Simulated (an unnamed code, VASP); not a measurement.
# Te2MoPtS2 (1T-PtS2 under 2H-MoTe2, AC) in two plane-wave programs, part 2 of 2

Wanted: the spread between two codes on one cell, functional and k mesh. Of the first pair: The structure shown is the start of the unnamed-code relaxation below; VASP solves that cell, so the two are compared at the walk's first step.

VASP 6.6.1 and the unnamed code.

So far: Starting point; the unnamed code: relaxation, PBE with D3(BJ); VASP: single point, PBE with D3(BJ), start cell, pair 1.

### 4. Side by side

Known differences besides the potentials themselves: the unnamed code cuts the interaction across the vacuum, VASP repeats the sheet with a dipole correction (LDIPOL); the data sets hold 76 valence electrons in the unnamed code (on its default PAW (the set named soft_2) files) and 48 in VASP; the cutoff is 420 eV in the unnamed code and 400 eV in VASP. Total energies have different zeros and are not compared.

Forces (eV/Å; atoms numbered as in POSCAR):

```tsv
atom	unnamed code x, y, z	VASP x, y, z
S1	0.000, 0.000, -3.189	0.000, 0.000, -3.147
S2	0.000, 0.000, 3.190	0.000, 0.000, 3.148
Pt3	0.000, 0.000, 0.037	0.000, 0.000, 0.036
Te4	0.000, 0.000, 1.096	0.000, 0.000, 1.087
Te5	0.000, 0.000, -1.100	0.000, 0.000, -1.091
Mo6	0.000, 0.000, -0.033	0.000, 0.000, -0.033
```

The forces differ by 14 meV/Å r.m.s., which is 1.3 % of the r.m.s. force of 1.110 eV/Å (both taken over all components). Where the cell holds vacuum, a pressure given here is an average over it and none of the material.

### 5. The unnamed code: relaxation, PBE with D3(BJ)

This run makes the geometry at which the two programs are then compared.

The structure compared here is the end of the unnamed-code relaxation.

This is the run of step 2 again, met here at its other cell.

### 6. VASP: single point, PBE with D3(BJ), relaxed cell, pair 2

The same cell, functional, mesh and smearing now go to VASP, with its own data sets.

Input file INCAR:

```
SYSTEM = Te2MoPtS2
PREC = Accurate
ENCUT = 400
EDIFF = 1E-06
NELM = 120
ISMEAR = -1
SIGMA = 0.05
LREAL = .FALSE.
ALGO = Normal
GGA = PE
IVDW = 12
NBANDS = 30
LASPH = .TRUE.
LORBIT = 11
LWAVE = .FALSE.
LCHARG = .FALSE.
ISIF = 2
LDIPOL = .TRUE.
IDIPOL = 3
DIPOL = 0.5 0.5 0.491
LVHAR = .TRUE.
GGA_COMPAT = .FALSE.
EFERMI = MIDGAP
NELMDL = -8
KPAR = 2
```

Input file POSCAR:

```
Te2MoPtS2
1.0
    3.5270657834      0.0000000000      0.0000000000
   -1.7635328917      3.0545285692      0.0000000000
    0.0000000000      0.0000000000     48.8381890223
S Pt Te Mo
2 1 2 1
Direct
    0.6666666667      0.3333333333      0.4035374555
    0.3333333333      0.6666666667      0.4547290428
    0.0000000000      0.0000000000      0.4291694361
    0.0000000000      0.0000000000      0.5158714581
    0.0000000000      0.0000000000      0.5898302116
    0.6666666667      0.3333333333      0.5528058388
```

Input file KPOINTS:

```
Automatic mesh
0
Gamma
12 12 1
0 0 0
```

The projector-augmented-wave data sets are S, Pt, Te and Mo_sv (PBE family, release 64).

Command:

```console
$ mpirun -np 2 vasp_std
```

Numbers of over 12 decimals in the logs are rounded to 6 here.

Output:

```text
[... set-up lines as in an earlier step ...]
 entering main loop
       N       E                     dE             d eps       ncg     rms          rms(c)
DAV:   1     0.316474245246E+03    0.31647E+03   -0.17561E+04  1444   0.967E+02
DAV:   2     0.221932115481E+01   -0.31425E+03   -0.30365E+03  1676   0.211E+02
DAV:   3    -0.340421026624E+02   -0.36261E+02   -0.35424E+02  1398   0.721E+01
DAV:   4    -0.353837394438E+02   -0.13416E+01   -0.13141E+01  1602   0.144E+01
[...]
DAV:  25    -0.333944814755E+02   -0.87981E-05   -0.19096E-07   824   0.149E-03    0.139E-03
DAV:  26    -0.333944905423E+02   -0.90668E-05   -0.18082E-07   808   0.117E-03    0.102E-03
DAV:  27    -0.333944915328E+02   -0.99047E-06   -0.17795E-08   654   0.535E-04
   1 F= -.35820238E+02 E0= -.35820154E+02  d E =-.169193E-03
```

From OUTCAR (step 6):

```text
 Edisp (eV)   -2.42575

  Total      -0.27872    -0.27872    -0.17609     0.00000     0.00000     0.00000
  in kB      -0.84871    -0.84871    -0.53621     0.00000     0.00000     0.00000
  external pressure =       -0.74 kB  Pullay stress =        0.00 kB

 POSITION                                       TOTAL-FORCE (eV/Angst)
 -----------------------------------------------------------------------------------
      1.76353      1.01818     19.70804        -0.000000     -0.000000      0.038840
     -0.00000      2.03635     22.20814         0.000000     -0.000000     -0.038559
      0.00000      0.00000     20.95986        -0.000000     -0.000000     -0.002179
      0.00000      0.00000     25.19423        -0.000000     -0.000000     -0.014385
      0.00000      0.00000     28.80624         0.000000      0.000000      0.014680
      1.76353      1.01818     26.99804        -0.000000     -0.000000      0.001603
 -----------------------------------------------------------------------------------
    total drift:                                0.000000      0.000000     -0.000217

  FREE ENERGIE OF THE ION-ELECTRON SYSTEM (eV)
  ---------------------------------------------------
  free  energy   TOTEN  =       -35.8202384011 eV

  energy  without entropy=      -35.8200692078  energy(sigma->0) =      -35.82015380

[... 1 part as in an earlier step ...]

[... 2 further parts left out ...]
[key lines of the parts left out:]
E-fermi :  -1.6189
```

### 7. Side by side

What differs besides the data sets and the points named for the pairs above, as far as they apply: the data sets hold 76 valence electrons in the unnamed code (on its default PAW (the set named soft_2) files) and 48 in VASP. Total energies have different zeros and are not compared.

Both answers:

```tsv
quantity	unnamed code	VASP	difference
gap on the k mesh (eV)	0.593	0.610	-0.017
```

The largest component of a force difference here is 39 meV/Å. A gap on the mesh is an upper bound, since the band edges may lie between its points; neither run holds spin-orbit coupling, which can move the band edges of a compound of Pt. Where the cell holds vacuum, a pressure given here is an average over it and none of the material.

### 8. What the set-up changes

Further runs change the set-up of one program: the unnamed code's method, potentials or start, or VASP's data sets, cutoff or form of LDA. The table gives the unnamed code less VASP for each quantity, since a change that brings one quantity closer may part another.

```tsv
run	r.m.s. force difference (meV/Å)	gap on the k mesh (eV)
as above	14	-0.017
VASP with the data sets S, Pt, Te_sv_GW and Mo and a cutoff of 520 eV	21	-0.0019
```

### 9. Summary of results

```
r.m.s. force difference (single point, PBE with D3(BJ), start cell, pair 1)   : 1.3 % of the r.m.s. force
r.m.s. force difference (single point, PBE with D3(BJ), relaxed cell, pair 2) : 14 meV/Å
```

**Reading.** The r.m.s. force difference is 14 meV/Å (single point, PBE with D3(BJ), relaxed cell, pair 2), beyond the 12 meV/Å picked in this series as the mark of a large difference. The data sets hold unlike numbers of valence electrons (76 in the unnamed code and 48 in VASP), so part of the differences may come from the potentials. Single point, PBE with D3(BJ), relaxed cell, pair 2, VASP with the data sets S, Pt, Te_sv_GW and Mo and a cutoff of 520 eV: r.m.s. force difference goes from 14 to 21 meV/Å; the difference in gap on the k mesh goes from -0.017 to -0.0019 eV. Such differences can come from data sets, numerical settings and the points named under the comparisons, not from the functional's error against experiment.

[Lines on the potential files, build, host, timing and source positions are cut from VASP's logs without a mark.]

[Logs are printed without paths, hosts, clocks, repeated set-up lines and the standing remarks that a program may print on its own settings, such as how far it seeks lower states.]

[Hosts, paths, dates, database ids (printed as entryN), source tags and the programs' standing remarks are cut or masked in the printed files.]

[VASP runs that did not converge can be left out without a line of their own.]
